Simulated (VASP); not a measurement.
Computed with r2SCAN meta-GGA, VASP's PBE PAW potentials (set 64) (plane waves; VASP 6.6.1). Each cell was relaxed at this level, without spin-orbit coupling.

Task: Which of these comes out without a gap?
A) Al2CdS4, I-4 (82)
B) BaS, Fm-3m (225)
C) Li, Im-3m (229)
D) NaI, Fm-3m (225)

Result: C, Li, Im-3m (229). The others have gaps of 2.51 eV (BaS, Fm-3m (225)), 3.40 eV (Al2CdS4, I-4 (82)), 4.48 eV (NaI, Fm-3m (225)).
